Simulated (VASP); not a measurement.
OSZICAR of a VASP run on Na2S (antifluorite):

OSZICAR:
```
       N       E                     dE             d eps       ncg     rms          rms(c)
DAV:   1     0.151119428462E+03    0.15112E+03   -0.10586E+04   560   0.160E+03
DAV:   2     0.405647898688E-01   -0.15108E+03   -0.14868E+03   608   0.390E+02
DAV:   3    -0.101684305943E+02   -0.10209E+02   -0.10182E+02   722   0.996E+01
DAV:   4    -0.103192865169E+02   -0.15086E+00   -0.15077E+00   662   0.134E+01
DAV:   5    -0.103228891339E+02   -0.36026E-02   -0.36022E-02   726   0.193E+00    0.408E+00
DAV:   6    -0.955760276723E+01    0.76529E+00   -0.14877E+00   770   0.937E+00    0.352E+00
DAV:   7    -0.947453715390E+01    0.83066E-01   -0.29661E-01   732   0.348E+00    0.213E+00
DAV:   8    -0.947361080727E+01    0.92635E-03   -0.12216E-02   650   0.143E+00    0.234E-01
DAV:   9    -0.947397890128E+01   -0.36809E-03   -0.22774E-03   738   0.679E-01    0.130E-01
DAV:  10    -0.947403228308E+01   -0.53382E-04   -0.42203E-04   592   0.170E-01    0.523E-02
DAV:  11    -0.947403588504E+01   -0.36020E-05   -0.40057E-05   650   0.101E-01    0.306E-02
DAV:  12    -0.947403728539E+01   -0.14003E-05   -0.91037E-06   698   0.200E-02    0.239E-02
DAV:  13    -0.947403677876E+01    0.50662E-06   -0.47192E-07   364   0.444E-03
   1 F= -.32932813E+01 E0= -.32932813E+01  d E =-.329328E+01
```

Question: Which electronic solver shows in the log?

Answer: It is blocked Davidson (ALGO = Normal, or the opening steps of other solvers). The INCAR had ALGO = Normal.

Question: Can the final energy be trusted as converged?

Answer: The run converged. It stopped with EDIFF = 1E-6, NELM = 100, NSW = 40 and EDIFFG = -0.02 after 1 ionic step (PBEsol GGA, plane waves, VASP's PBE PAW potentials (set 64)).

The compound is Na2S in the antifluorite structure. This run, too, is under an external pressure of 20 GPa (PSTRESS = 200), so F and E0 in the last line are enthalpies with the pV term included. The energy without it is the last DAV value, -9.474 eV.
